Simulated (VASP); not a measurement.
## CoO (space group Fm-3m): computed properties

Calculation: r2SCAN meta-GGA, VASP's PBE PAW potentials (set 64) (plane waves; VASP).

```yaml
space_group: Fm-3m (225)
cell: a = b = c = 4.2090 Å, α = β = γ = 90.00°
volume_per_atom: 9.32 Å³/atom
band gap (over mesh and band path): none (metal, semimetal or under 0.01 eV)
cell_moment: 3.00 μB
density: 6.68 g/cm³
```

```yaml
crystal:
  lattice:
    - [0.00000, 2.10448, 2.10448]
    - [2.10448, 0.00000, 2.10448]
    - [2.10448, 2.10448, 0.00000]
  atoms:
    - { symbol: Co, position: [0.00000, 0.00000, 0.00000], spin: 2.7 }
    - { symbol: O, position: [0.50000, 0.50000, 0.50000], spin: 0.3 }
```

The moments were started parallel, and other spin orders were not tried in this run. Real CoO is an antiferromagnetic insulator, so the missing gap and the net moment describe this ferromagnetic cubic state, not the ground state.

The structure comes from a measured CoO entry (Fm-3m) of the Crystallography Open Database, whose conditions weren't checked. It was relaxed first. Symmetry was kept, so distortions that lower it aren't found.
